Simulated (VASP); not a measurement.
# Ge3P4 (I4/mmm) in VASP: further runs

The runs below take Ge3P4 through relaxation of cell and atoms, with PBE.

All numbers are computed with VASP 6.6.1; they aren't measurements. Logs are shortened: lines on timing, memory, paths and dates and some standing lists are left out, and cuts for length are marked.

**1. Starting point**

Symmetry: I4/mmm, No. 139, tetragonal system. The conventional cell has a = 5.036 Å, b = 5.036 Å, c = 10.016 Å, α = 90.00°, β = 90.00°, γ = 90.00°. Ge (site symmetry -4m2) is surrounded by 6 P at 2.50 to 2.52 Å. Ge (site symmetry 4/mmm) has 6 P at 2.50 to 2.52 Å as nearest neighbours. Around P (site symmetry mmm) lie 4 Ge at 2.50 to 2.52 Å. P (site symmetry 4mm) has 5 Ge at 2.50 to 2.52 Å as nearest neighbours.

The cell was built by a generator and needn't be a form met in nature.

**2. Relaxation of cell and atoms, PBE**

INCAR reads:

```
PREC     = Normal         # precision mode
ENCUT    = 520            # plane-wave cutoff, eV
EDIFF    = 1E-4           # SCF threshold, eV
ISMEAR   = 0              # smearing method
SIGMA    = 0.15           # smearing width, eV
LREAL    = False          # projectors in reciprocal space
LASPH    = True           # aspherical terms in the spheres
NELM     = 60             # most SCF steps
ALGO     = Fast           # electronic algorithm
ISIF     = 3              # what is computed and relaxed
LWAVE    = False          # write WAVECAR
LCHARG   = False          # write CHGCAR
GGA      = PE             # functional
IBRION   = 2              # ionic algorithm
NSW      = 24             # ionic steps
EDIFFG   = -0.08          # ionic threshold
```

KPOINTS reads:

```
regular mesh
0
Gamma
  4 4 4
```

POSCAR reads:

```
Ge3P4
1.0
   -2.5181349400      2.5181349400      5.0081724900
    2.5181349400     -2.5181349400      5.0081724900
    2.5181349400      2.5181349400     -5.0081724900
Ge P
3 4
Direct
    0.2500000000      0.7500000000      0.5000000000
    0.5000000000      0.5000000000      0.0000000000
    0.7500000000      0.2500000000      0.5000000000
    0.0000000000      0.5000000000      0.5000000000
    0.2505974800      0.2505974800      0.0000000000
    0.5000000000      0.0000000000      0.5000000000
    0.7494025200      0.7494025200      0.0000000000
```

Potentials or basis: VASP PAW PBE potentials, release 64 (Ge_d, P).

On the command line:

```console
> cat potpaw_PBE.64/Ge_d/POTCAR potpaw_PBE.64/P/POTCAR > POTCAR
> mpirun -np 1 vasp_std > vasp.out
```

OUTCAR:

```text
PREC = Normal
   ENCUT = 520
   EDIFF = 1E-4
   ISMEAR = 0
   LREAL = False
   LASPH = True
   NELM = 60
   ISIF = 3
   GGA = PE
   IBRION = 2
   NSW = 24
   EDIFFG = -0.08

 ion  position               nearest neighbor table
   1  0.250  0.750  0.500-   4 2.50   6 2.50   5 2.52   7 2.52   5 2.52   7 2.52
   2  0.500  0.500  0.000-   5 2.50   7 2.50   6 2.52   4 2.52   6 2.52   4 2.52
   3  0.750  0.250  0.500-   4 2.50   6 2.50   5 2.52   7 2.52   5 2.52   7 2.52
   4  0.000  0.500  0.500-   1 2.50   3 2.50   2 2.52   2 2.52
   5  0.251  0.251  0.000-   2 2.50   1 2.52   3 2.52   1 2.52   3 2.52
   6  0.500  0.000  0.500-   1 2.50   3 2.50   2 2.52   2 2.52
   7  0.749  0.749  0.000-   2 2.50   3 2.52   1 2.52   1 2.52   3 2.52

  LATTYP: Found a body centered tetragonal cell.
 ALAT       =     5.0362698800
 C/A-ratio  =     1.9888419840

  Lattice vectors:

 A1 = (  -2.5181349400,   2.5181349400,   5.0081724900)
 A2 = (   2.5181349400,  -2.5181349400,   5.0081724900)
 A3 = (   2.5181349400,   2.5181349400,  -5.0081724900)

Analysis of symmetry for initial positions (statically):
=====================================================================
 Subroutine PRICEL returns:
 Original cell was already a primitive cell.

 Routine SETGRP: Setting up the symmetry group for a
 body centered tetragonal supercell.

 Subroutine GETGRP returns: Found 16 space group operations
 (whereof 16 operations were pure point group operations)
 out of a pool of 16 trial point group operations.

The static configuration has the point symmetry D_4h.

Analysis of symmetry for dynamics (positions and initial velocities):
=====================================================================
 Subroutine PRICEL returns:
 Original cell was already a primitive cell.

 Routine SETGRP: Setting up the symmetry group for a
 body centered tetragonal supercell.

 Subroutine GETGRP returns: Found 16 space group operations
 (whereof 16 operations were pure point group operations)
 out of a pool of 16 trial point group operations.

The dynamic configuration has the point symmetry D_4h.

 Subroutine INISYM returns: Found 16 space group operations
 (whereof 16 operations are pure point group operations),
 and found     1 'primitive' translations

----------------------------------------------------------------------------------------

                                     Primitive cell

  volume of cell :     127.0274

  direct lattice vectors                    reciprocal lattice vectors
[... 91 lines left out ...]
   ISIF   =      3    stress and relaxation
   ISYM   =      2    0-nonsym 1-usesym 2-fastsym
   POTIM  = 0.5000    time-step for ionic-motion
   TEBEG  =    0.0;   TEEND  =   0.0 temperature during run
   PSTRESS=    0.0 pullay stress
   NELECT =      62.0000    total number of electrons
   NUPDOWN=      -1.0000    fix difference up-down
   EMIN   =  10.00;   EMAX   =-10.00  energy-range for DOS
   EFERMI =   0.00;   METHOD = LEGACY
   ISMEAR =     0;   SIGMA  =   0.15  broadening in eV -4-tet -1-fermi 0-gaus
   EFERMI_NEDOS =   21; number of points for ismear=-14 and -15
   IALGO  =     68    algorithm
   IMIX   =      4    mixing-type and parameters
     AMIX     =   0.40;   BMIX     =  1.00
     AMIX_MAG =   1.60;   BMIX_MAG =  1.00
  volume/ion in A,a.u.               =      18.15       122.46
  Fermi-wavevector in a.u.,A,eV,Ry     =   1.288961  2.435782 22.604983  1.661419
  Thomas-Fermi vector in A             =   2.420883
   LORBIT       =      0    0 simple, 1 ext, 2 COOP (PROOUT), +10 PAW based schemes
   GGA     = PE    functional components
   LHFCALC =     F    Hartree Fock is set to
   AEXX    =    0.0000 exact exchange contribution
   IVDW    =     0    specifies the selected vdW correction
   LEPSILON=     F    determine dielectric tensor
   LRPA    =     F    only Hartree local field effects (RPA)
 conjugate gradient relaxation of ions
 non-spin polarized calculation
 RMM-DIIS sequential band-by-band and
 Gauss-broadening in eV      SIGMA  =   0.15
  energy-cutoff  :      520.00
  volume of cell :      127.03
 maximum number of plane-waves:      3451
   NGX = 23   NGY = 23   NGZ = 23

--------------------------------------- Ionic step        1  -------------------------------------------

 number of electron      61.9999965 magnetization

 Free energy of the ion-electron system (eV)
  ---------------------------------------------------
  ext. energy  EPLUGINS =         0.00000000
  ---------------------------------------------------
  free energy    TOTEN  =       -32.44402263 eV

  energy without entropy =      -32.40484299  energy(sigma->0) =      -32.42443281

------------------------ aborting loop because EDIFF is reached ----------------------------------------

  FORCE on cell =-STRESS in cart. coord.  units (eV):
  Direction    XX          YY          ZZ          XY          YZ          ZX
  --------------------------------------------------------------------------------------
  -------------------------------------------------------------------------------------
  Total        1.4212480      1.4212480      0.9347609      0.0000000      0.0000000      0.0000000
  in kB       17.9259912     17.9259912     11.7900010      0.0000000      0.0000000      0.0000000
  external PRESSURE =      15.8806612 kB  Pullay stress =       0.0000000 kB
[... 104 lines left out ...]
  FREE ENERGIE OF THE ION-ELECTRON SYSTEM (eV)
  ---------------------------------------------------
  free  energy   TOTEN  =       -32.4525361636 eV

  energy  without entropy=      -32.4109017771  energy(sigma->0) =      -32.43171897

[... ionic steps 4 to 16 ...]

--------------------------------------- Ionic step       17  -------------------------------------------

 number of electron      61.9999945 magnetization

------------------------ aborting loop because EDIFF is reached ----------------------------------------
[... 77 lines left out ...]
--------------------------------------- Ionic step       19  -------------------------------------------

 number of electron      61.9999945 magnetization

 Free energy of the ion-electron system (eV)
  ---------------------------------------------------
  ext. energy  EPLUGINS =         0.00000000
  ---------------------------------------------------
  free energy    TOTEN  =       -32.47114704 eV

  energy without entropy =      -32.43081079  energy(sigma->0) =      -32.45097892

 E-fermi :   6.1111     XC(G=0): -10.5362

 val. band max:        6.0989750322   @ k =   0.2500   0.0000   0.0000
 cond. band min:       6.1783244348   @ k =   0.2500   0.2500   0.0000
 fundamental gap:      0.0793494026
 Fermi energy:         6.1110808532

 k-point     1 :       0.0000    0.0000    0.0000
  band No.  band energies     occupation
      1     -18.5021      2.00000
      2     -18.4858      2.00000
      3     -18.4796      2.00000
      4     -18.4761      2.00000
      5     -18.4691      2.00000
      6     -18.4507      2.00000
[... 543 lines left out ...]
  FREE ENERGIE OF THE ION-ELECTRON SYSTEM (eV)
  ---------------------------------------------------
  free  energy   TOTEN  =       -32.4711470436 eV

  energy  without entropy=      -32.4308107899  energy(sigma->0) =      -32.45097892

 reached required accuracy - stopping structural energy minimisation
```

OSZICAR:

```text
N       E                     dE             d eps       ncg     rms          rms(c)
DAV:   1     0.631708699586E+03    0.63171E+03   -0.29230E+04  1193   0.364E+03
DAV:   2     0.852157751828E+02   -0.54649E+03   -0.52887E+03   962   0.939E+02
DAV:   3    -0.246250722595E+02   -0.10984E+03   -0.10587E+03  1095   0.217E+02
[... 114 lines left out ...]
RMM:   2    -0.324703494478E+02    0.43400E-05    0.93850E-07   470   0.359E-02
  18 F= -.32470349E+02 E0= -.32450150E+02  d E =-.127949E-02
       N       E                     dE             d eps       ncg     rms          rms(c)
DAV:   1    -0.324713465367E+02   -0.99275E-03   -0.26036E-02  1008   0.921E-01    0.115E-01
RMM:   2    -0.324712124156E+02    0.13412E-03   -0.16886E-03   998   0.265E-01    0.613E-02
RMM:   3    -0.324711470436E+02    0.65372E-04   -0.31875E-04   793   0.107E-01
  19 F= -.32471147E+02 E0= -.32450979E+02  d E =-.797596E-03
```

CONTCAR:

```text
Ge3P4
   1.00000000000000
    -2.5465965091282192    2.5465965091282192    5.0359872784722519
     2.5465965091282192   -2.5465965091282192    5.0359872784722519
     2.5465965091282192    2.5465965091282192   -5.0359872784722519
  Ge              P
     3     4
Direct
     0.2500000000000000    0.7500000000000000    0.5000000000000000
     0.5000000000000000    0.5000000000000000    0.0000000000000000
     0.7500000000000000    0.2500000000000000    0.5000000000000000
     0.0000000000000000    0.5000000000000000    0.5000000000000000
     0.2515796045569721    0.2515796045569721    0.0000000000000000
     0.5000000000000000    0.0000000000000000    0.5000000000000000
     0.7484203954430284    0.7484203954430284    1.0000000000000000

  0.00000000E+00  0.00000000E+00  0.00000000E+00
  0.00000000E+00  0.00000000E+00  0.00000000E+00
  0.00000000E+00  0.00000000E+00  0.00000000E+00
  0.00000000E+00  0.00000000E+00  0.00000000E+00
  0.00000000E+00  0.00000000E+00  0.00000000E+00
  0.00000000E+00  0.00000000E+00  0.00000000E+00
  0.00000000E+00  0.00000000E+00  0.00000000E+00
```

It took 2.5 min on 1 thread of Intel Xeon 6975P-C (Granite Rapids), shared host; peak memory 0.24 GiB.

Results:

| Property | Result |
| --- | --- |
| Free energy | -32.4711 eV |
| Relaxed volume | 18.66 Å³/atom |
| Relaxed cell | a = 6.191 Å, b = 6.191 Å, c = 6.191 Å, α = 131.42°, β = 131.42°, γ = 71.14° |
| Space group after relaxing (to 0.05 Å) | I4/mmm (No. 139) |
| Energy gained by relaxing | 3.9 meV/atom |
| Ionic steps | 19 |
| Pressure after relaxing | -0.1 GPa |
| Largest force after relaxing | 0.067 eV/Å |
| Band gap on the k mesh | none (metal or under the smearing width) |

Forces in eV/Å, atoms in the order of the input:
```
Ge   0.000  0.000  0.000
Ge   0.000  0.000  0.000
Ge   0.000  0.000  0.000
P    0.000  0.000  0.000
P    0.000  0.000  0.067
P    0.000  0.000  0.000
P    0.000  0.000 -0.067
```

Step by step:
| step | energy change (eV) | largest force (eV/Å) | pressure (GPa) | volume (Å³) |
| --- | --- | --- | --- | --- |
| 1 | 0.0000 | 0.0560 | 1.59 | 127.03 |
| 2 | -0.0254 | 0.1071 | 0.75 | 130.36 |
| 3 | -0.0085 | 0.1567 | -1.11 | 133.79 |
| 4 | -0.0232 | 0.1268 | -1.46 | 131.83 |
| 5 | -0.0255 | 0.1133 | 0.92 | 130.90 |
| 6 | -0.0247 | 0.1225 | -1.73 | 131.36 |
| 7 | -0.0253 | 0.1157 | 0.53 | 131.07 |
| 8 | -0.0250 | 0.1202 | -0.77 | 131.22 |
| 9 | -0.0239 | 0.0427 | 0.96 | 129.43 |
| 10 | -0.0264 | 0.0880 | 0.15 | 130.46 |
| 11 | -0.0264 | 0.0957 | 0.19 | 130.49 |
| 12 | -0.0260 | 0.1037 | -1.51 | 130.85 |
| 13 | -0.0264 | 0.0901 | 1.31 | 130.51 |
| 14 | -0.0262 | 0.0969 | -0.64 | 130.68 |
| 15 | -0.0263 | 0.0937 | -0.32 | 130.61 |
| 16 | -0.0263 | 0.0882 | 0.24 | 130.55 |
| 17 | -0.0263 | 0.0924 | 0.16 | 130.56 |
| 18 | -0.0263 | 0.0956 | 0.05 | 130.57 |
| 19 | -0.0271 | 0.0670 | -0.11 | 130.64 |

Final structure:
```
Ge P
1.0
    -2.54660    2.54660    5.03599
     2.54660   -2.54660    5.03599
     2.54660    2.54660   -5.03599
Ge P
3 4
Direct
  0.25000 0.75000 0.50000
  0.50000 0.50000 0.00000
  0.75000 0.25000 0.50000
  0.00000 0.50000 0.50000
  0.25158 0.25158 0.00000
  0.50000 0.00000 0.50000
  0.74842 0.74842 0.00000
```

Levels at points of the mesh, in eV from the Fermi level:
```csv
k point,band 29,band 30,band 31,band 32,band 33,band 34
"(0.00, 0.00, 0.00)",-2.39,-0.23,0.63,0.63,1.43,1.81
"(0.50, 0.00, 0.00)",-0.89,-0.79,-0.68,0.96,0.99,1.73
"(0.50, 0.50, 0.00)",-0.19,0.43,0.64,0.82,1.27,1.65
"(0.50, 0.50, 0.50)",-2.40,-2.40,-1.27,-0.02,-0.02,0.93
```

Caveat: the k mesh is coarse (spacing up to 0.44 Å⁻¹), so the values aren't converged; the relaxation stopped at a loose force limit of 0.08 eV/Å, so its end isn't a converged minimum.

[end of part 1 of 2]
